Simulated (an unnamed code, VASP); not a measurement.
# Cross-check of Te2Pd between VASP and the unnamed code

Wanted: the spread between two codes on one cell, functional and k mesh. The cell is taken from a series of runs on this material, whose earlier steps may have relaxed, scaled, displaced or heated it; both programs get it as it stands.

Program: the unnamed code. Level of theory: plane waves, with VASP 6.6.1 beside it; PBEsol. Results are calculated unless marked as measured.

## 1. The structure

The cell holds 3 atoms: 1 Pd and 2 Te. Its edges and angles: a = 3.845 Å, b = 3.935 Å, c = 30.424 Å, α = 90.0°, β = 90.0°, γ = 119.3°. Vacuum lies along c.

As a file:

```cif
data_structure
_symmetry_space_group_name_H-M 'P 1'
_symmetry_Int_Tables_number 1
_cell_length_a 3.8454
_cell_length_b 3.9350
_cell_length_c 30.4240
_cell_angle_alpha 90.000
_cell_angle_beta 90.000
_cell_angle_gamma 119.250
_cell_volume 401.67
loop_
_atom_site_label
_atom_site_type_symbol
_atom_site_fract_x
_atom_site_fract_y
_atom_site_fract_z
_atom_site_occupancy
Pd1 Pd 0.00000 0.00000 0.32869 1
Te2 Te 0.32899 0.65798 0.37492 1
Te3 Te 0.67101 0.34202 0.28246 1
```

## 2. The unnamed code: zone-centre phonons, PBEsol

The unnamed code runs on its PAW soft_1 files.

Second derivatives magnify differences that forces hide, and they need a tight electronic threshold.

Contents of input.yaml:

```yaml
crystal:
  lattice:
    - [3.8454332032, 0.0, 0.0]
    - [-1.9227166016, 3.4332400439, 0.0]
    - [0.0, 0.0, 30.424]
  atoms:
    - { symbol: Pd, position: [0.0, 0.0, 0.328687878] }
    - { symbol: Te, position: [0.3289915324, 0.6579830648, 0.3749194784] }
    - { symbol: Te, position: [0.6710084676, 0.3420169352, 0.2824562776] }
  periodic: [true, true, false]
kpoints:
  mp_grid: { grid: [12, 12, 1] }
hamiltonian:
  xc: pbesol
  pseudopotentials: { kind: paw, paw: { folder: soft_1 }, xc_functional: pbe }
scf:
  occupations: { method: gaussian, width: 0.02 }
output:
  eigenvalues: true
phonons:
  method: dfpt
```

Started as:

```console
dft run input.yaml --threads 4 --pin off --max-ram 16384MiB --backend cpu --events-out ev --progress --plain --runs-dir out
```

Numbers of over 12 decimals in the logs are rounded to 6 here.

The program printed:

```text
Warning: crystal.symmetry: narrowed to the stabiliser of the run's FFT grids — unitary ops 4 → 2. A phonons.method: dfpt run fills in the rows of the dynamical matrix that it does not solve by its symmetry operations, which is exact only for operations that map its FFT grids onto themselves: filled in by any other, the frequencies could depend on the order in which like atoms are typed, or, by more than the grids' own error, on where the crystal sits among the grids' points. Excluded: 2 operations. The run can therefore solve more perturbations, solve them on more k-points, or both, and cost more. [rest of the remark cut]
Engine: dft, x86_64-unknown-linux-gnu
Pseudopotentials: kind: paw
Pseudopotential: Pd, paw, valence charge 18, recommended cutoff 420 eV (normal), soft_1/Pd.paw
Pseudopotential: Te, paw, valence charge 16, recommended cutoff 420 eV (normal), soft_1/Te.paw
Functional definition: PBEsol
  exchange = pbesol_x
  correlation = pbesol_c
Crystal: 3 atoms, lattice volume = 401.667 Å³
Basis set: ecut = 420 eV, 7929 PW (Γ), exchange–correlation on 54×54×432 points (8 copies of the dense FFT grid, shifted against one another)
Bands: 30, of which v1, the nominal top of the filled ones, is band 25 counted from 1 (24 counted from 0)
Symmetry: 4 space group operations
k-points: 43 of 144 (irreducible under 2 space group operations, time reversal used)
Non-local potential: Pd, projectors of the file, l = 0: 2, l = 1: 2, l = 2: 2, l = 3: 1
Non-local potential: Te, projectors of the file, l = 0: 2, l = 1: 2, l = 2: 2, l = 3: 1
PAW form: soft (Blöchl's): semilocal exchange-correlation on the pseudo side does not see the compensation charge
PAW frozen core: Pd, regenerated for the run's functional, and the local potential with it (the file was generated under x = pbe(κ = 0.804, μ = 0.219515), c = pbe(β = 0.066725))
PAW frozen core: Te, regenerated for the run's functional, and the local potential with it (the file was generated under x = pbe(κ = 0.804, μ = 0.219515), c = pbe(β = 0.066725))
PAW one-centre angular grid: Pd, 590 points (default); XC on 64 Gauss nodes
PAW one-centre angular grid: Te, 590 points (default); XC on 64 Gauss nodes
Initial density: superposition of atomic densities (neutral atoms: chi_scale 0, normalization atom)
Initial wavefunctions: pseudopotential atomic-orbital guess
Functional: x = pbesol(κ = 0.804, μ = 0.123457), c = pbesol(β = 0.046)
SCF iter   1: F=—  HF=-20714.127177 eV  |F-HF|=—  |Δ(HF+E_count)|=         —  Δρ=6.50e-2  dr2=2.55e1  ethr=3.10e-3  ⟨swp⟩=19.4  Hψ=10372  notcnv=0
preconditioner: auto → Resta (q_TF=auto, 1.928 Å⁻¹)  ε∞=2.2  [insulator: Δε(μ)=1.039 eV  Ē_g=7.934 eV  σ=0.020 eV  W_gap=1.00  n_scr=48 (ndim 8)  ℏωp=8.7 eV  f_vac=0.770  D(μ)=0.00/eV (n_scr^D=0)  ε∞_Penn≈2.2  vacuum switching on, ρ_ref=4.6e-3 e/Å³]
SCF iter   2: F=—  HF=-20716.090744 eV  |F-HF|=—  |Δ(HF+E_count)|=    1.96e0  Δρ=6.54e-2  dr2=2.62e1  ethr=3.10e-3  ⟨swp⟩=6.6  Hψ=4444  notcnv=0  defer=44
preconditioner: auto → LDOS  [metal: Δε(μ)=0.020 eV  Ē_g=10.073 eV  σ=0.020 eV  W_gap=0.44  n_scr=48 (ndim 8)  ℏωp=8.7 eV  f_vac=0.773  D(μ)=3.14/eV (n_scr^D=10)  β→1.0]
SCF iter   3: F=—  HF=-20710.677789 eV  |F-HF|=—  |Δ(HF+E_count)|=    5.41e0  Δρ=1.06e-2  dr2=9.34e-1  ethr=3.10e-3  ⟨swp⟩=4.9  Hψ=3803  notcnv=0  defer=36
SCF iter   4: F=—  HF=-20710.524378 eV  |F-HF|=—  |Δ(HF+E_count)|=   1.53e-1  Δρ=1.95e-3  dr2=1.45e-2  ethr=1.87e-3  ⟨swp⟩=3.8  Hψ=2486  notcnv=0  defer=41
SCF iter   5: F=—  HF=-20710.519445 eV  |F-HF|=—  |Δ(HF+E_count)|=   4.93e-3  Δρ=5.25e-4  dr2=1.59e-3  ethr=2.89e-5  ⟨swp⟩=4.4  Hψ=2975  notcnv=0  defer=41
SCF iter   6: F=—  HF=-20710.519464 eV  |F-HF|=—  |Δ(HF+E_count)|=   1.87e-5  Δρ=3.42e-4  dr2=6.60e-4  ethr=3.17e-6  ⟨swp⟩=3.0  Hψ=2799  notcnv=0  defer=41
SCF iter   7: F=—  HF=-20710.519362 eV  |F-HF|=—  |Δ(HF+E_count)|=   1.02e-4  Δρ=6.03e-5  dr2=1.50e-5  ethr=1.32e-6  ⟨swp⟩=3.3  Hψ=2391  notcnv=0  defer=41
SCF iter   8: F=—  HF=-20710.519376 eV  |F-HF|=—  |Δ(HF+E_count)|=   1.40e-5  Δρ=7.43e-5  dr2=4.54e-5  ethr=3.00e-8  ⟨swp⟩=3.2  Hψ=2835  notcnv=0  defer=41
SCF iter   9: F=—  HF=-20710.519373 eV  |F-HF|=—  |Δ(HF+E_count)|=   2.82e-6  Δρ=1.25e-5  dr2=8.14e-7  ethr=3.00e-8  ⟨swp⟩=3.0  Hψ=1963  notcnv=0  defer=41
SCF iter  10: F=—  HF=-20710.519448 eV  |F-HF|=—  |Δ(HF+E_count)|=   7.45e-5  Δρ=4.48e-6  dr2=1.16e-7  ethr=1.63e-9  ⟨swp⟩=3.7  Hψ=2950  notcnv=0  defer=41
SCF iter  11: F=—  HF=-20710.519448 eV  |F-HF|=—  |Δ(HF+E_count)|=   6.85e-9  Δρ=9.41e-7  dr2=5.64e-9  ethr=2.32e-10  ⟨swp⟩=2.5  Hψ=1858  notcnv=0  defer=41
SCF iter  12: F=—  HF=-20710.519448 eV  |F-HF|=—  |Δ(HF+E_count)|=   1.04e-9  Δρ=2.60e-7  dr2=3.85e-10  ethr=1.13e-11  ⟨swp⟩=3.7  Hψ=2717  notcnv=0  defer=41
SCF iter  13: F=—  HF=-20710.519448 eV  |F-HF|=—  |Δ(HF+E_count)|=  6.08e-10  Δρ=6.31e-8  dr2=1.72e-11  ethr=1.00e-12  ⟨swp⟩=3.4  Hψ=2637  notcnv=0  defer=41
SCF iter  14: F=-20710.519448 eV  HF=-20710.519448 eV  |F-HF|=6.55e-11  |Δ(HF+E_count)|=  1.93e-10  Δρ=1.78e-8  dr2=1.31e-12  ethr=1.00e-12  ⟨swp⟩=23.3  Hψ=9348  notcnv=0
SCF 1 converged in 14 iterations: F = -20710.519448 eV  dr2 = 1.31e-12
  greatest PAW one-centre occupation: 0.999 electrons in one spin orbital (limit 2), on the Pd atom at site 0 (counted from 0), in its partial waves of l = 0
DFPT response loops at Γ: preconditioner auto → none (partly filled bands, converged f_vac=0.774); β = 0.50; Broyden in place of MSR1
SCF converged after 14 iterations
Free energy (F): -20710.519448 eV
Harris-Foulkes:  -20710.519448 eV  (|F-HF|=6.55e-11)
Internal energy: -20710.519029 eV  (E = F + TS)
E sigma→0 (E₀):  -20710.519238 eV
Entropy (-TS):   -0.000419 eV (-0.140 meV/atom)
Fermi energy:    -4.436883 eV
--- Per-component energies (eV) ---
  E_band       = -1555.315835
  E_kinetic    = 793.801168
  E_local      = -111639.728197  (includes V_loc(G=0)·N_el)
  E_nonlocal   = 507.358922
  E_hartree    = 55189.634577
  E_xc         = -381.405112
  E_vxc        = -379.400405  (∫ρ·V_xc dr)
  E_paw        = -12930.916544  (= ΣΔE_a)
  E_vpaw       = -1216.616709  (= ΣTr[D̂ρ^β])
  E_aug_tail   = 0.000385  (compensation charges beyond the density's cutoff)
  E_ewald      = 47749.683625
  E_core_change = 1.052148  (= ΣΔE_core)
  E_smearing   = -0.000419  (= −TS)
  E_closure    = -0.000000  (closes the sum)
  Σ components = -20710.519448   (vs F -20710.519448, Δ=0.00e0)
--- Band table (eV; the first three rows and the last of 43) ---
  k-point 0: bands = [... 21 lower, -6.7874, -5.4975, -4.5876, -4.3084, -2.7146, -2.6881, -0.6683 (-0.6695°), -0.5180, ... 1 higher]
  k-point 1: bands = [... 21 lower, -6.8589, -5.4110, -4.9315, -4.4106, -3.2200, -2.7674, -0.5276 (-0.5292°), -0.3392, ... 1 higher]
  k-point 2: bands = [... 21 lower, -7.0993, -5.7228, -5.0939, -4.7303, -4.0847, -2.8934, -0.2326 (-0.2345°), -0.0756, ... 1 higher]
  k-point 42: bands = [... 21 lower, -7.6947, -7.3187, -6.8708, -5.8866, -4.4493, -3.5018, 0.4843, 0.6846, ... 1 higher]
  ° read free of the cell's end (the report's vacuum.weakly_bound_levels)
--- Phonons (Γ-DFPT): 9 representative perturbations + reference, on 43 of 144 k-points (Σ response iterations 36) ---
  ASR residual: 9.833e-5 → 0.000e0 eV/Å²; symmetrization residual: 2.972e-5 eV/Å²
  The last average, over the group as it would stand without the narrowing to the FFT grids, took up to 8.644e-6 eV/Å² of the zone centre's force constants
  ASR residual per site (eV/Å²): 9.83e-5 1.83e-5 1.63e-5
  Γ frequencies (cm⁻¹): 0.00 0.00 0.00 117.08 117.75 138.28 204.06 204.45 206.95
  non-analytic LO–TO correction: not included (Born effective charges unavailable; polar crystals: no LO–TO splitting at Γ)
```

It took 53 s on 4 threads of AMD EPYC 9R45 (Zen 5), shared host; peak memory 1.9 GiB.

The column dr2 measures how far the density is from self-consistency, as an energy; F and HF (Harris–Foulkes) agree once it is small.

[end of part 1 of 2]

[Lines on the potential files, build, host, timing and source positions are cut from VASP's logs without a mark.]

[Logs are printed without paths, hosts, clocks, repeated set-up lines and the standing remarks that a program may print on its own settings, such as how far it seeks lower states.]

[Hosts, paths, dates, database ids (printed as entryN), source tags and the programs' standing remarks are cut or masked in the printed files.]

[VASP runs that did not converge can be left out without a line of their own.]
